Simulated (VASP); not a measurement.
A convergence study with VASP on MnSe (space group I4mm): a few settings are varied, all else stays as given below, so the limit is that of these other settings. The cell's lengths are 1 % over those of the tabulated start and one atom is moved, so it is off equilibrium.

```
MnSe
1.0
    0.00000     2.76163     2.76163
    2.76163     0.00000     2.76163
    2.76163     2.76163     0.00000
Mn Se
1 1
Direct
  0.00000   0.00000   0.00000
  0.48903   0.51097   0.51097
```

Level of theory: PBEsol GGA, VASP's PBE PAW potentials (set 64) (plane waves; VASP 6.6.1). The last row used: ADDGRID = .TRUE., 500 eV cut-off, 13×13×13 Γ-centred mesh, first-order Methfessel-Paxton smearing of 0.10 eV, potentials Mn_pv Se.

Other spin orders were not tried in this run.

```
setting                                         E (eV/atom)  pressure (GPa)  largest force (eV/Å)  moment (μB)  plane waves
----------------------------------------------  -----------  --------------  --------------------  -----------  -----------
ADDGRID = unset, ENCUT = 200, PREC = Low            -6.4400          -69.99                 0.086        4.773          290
ADDGRID = unset, ENCUT = 200, PREC = Normal         -6.4390          -69.89                 0.087        4.773          290
ADDGRID = .TRUE., ENCUT = 200, PREC = Normal        -6.4386          -69.94                 0.087        4.773          290
ADDGRID = unset, ENCUT = 200, PREC = Accurate       -6.4376          -70.06                 0.087        4.774          290
ADDGRID = .TRUE., ENCUT = 200, PREC = Accurate      -6.4377          -70.07                 0.087        4.774          290
ADDGRID = unset, ENCUT = 300, PREC = Low                  ?               ?                 0.089        4.824          531
ADDGRID = unset, ENCUT = 300, PREC = Normal         -6.9537           -6.66                 0.090        4.824          531
ADDGRID = .TRUE., ENCUT = 300, PREC = Normal        -6.9538           -6.68                 0.090        4.824          531
ADDGRID = unset, ENCUT = 300, PREC = Accurate       -6.9538           -6.67                 0.090        4.824          531
ADDGRID = .TRUE., ENCUT = 300, PREC = Accurate      -6.9537           -6.68                 0.090        4.824          531
ADDGRID = unset, ENCUT = 400, PREC = Low            -6.9527           -6.95                 0.089        4.824          781
ADDGRID = unset, ENCUT = 400, PREC = Normal         -6.9511           -6.95                 0.090        4.824          781
ADDGRID = .TRUE., ENCUT = 400, PREC = Normal        -6.9511           -6.93                 0.090        4.824          781
ADDGRID = unset, ENCUT = 400, PREC = Accurate       -6.9510           -6.93                 0.090        4.824          781
ADDGRID = .TRUE., ENCUT = 400, PREC = Accurate      -6.9510           -6.93                 0.090        4.824          781
ADDGRID = unset, ENCUT = 500, PREC = Low            -6.9533           -6.52                 0.089        4.824         1079
ADDGRID = unset, ENCUT = 500, PREC = Normal         -6.9517           -6.48                 0.090        4.824         1079
ADDGRID = .TRUE., ENCUT = 500, PREC = Normal        -6.9516           -6.50                 0.090        4.824         1079
ADDGRID = unset, ENCUT = 500, PREC = Accurate       -6.9516               ?                 0.090        4.824         1079
ADDGRID = .TRUE., ENCUT = 500, PREC = Accurate      -6.9516           -6.50                 0.090        4.824         1079
```

Problem. Some entries are withheld; supply them.

Solution. 
- ADDGRID = unset, ENCUT = 500, PREC = Accurate, pressure (GPa): -6.49
- ADDGRID = unset, ENCUT = 300, PREC = Low, E (eV/atom): -6.9555
- ADDGRID = unset, ENCUT = 300, PREC = Low, pressure (GPa): -6.70

Left out are rungs that failed or repeat a setting and relaxations that didn't move; long series are thinned to 24 rows.

The structure comes from a computed database's MnSe entry (space group no. 225); how it stands against other phases isn't given here. The cell was not relaxed at this level, it is distorted from the ideal structure.
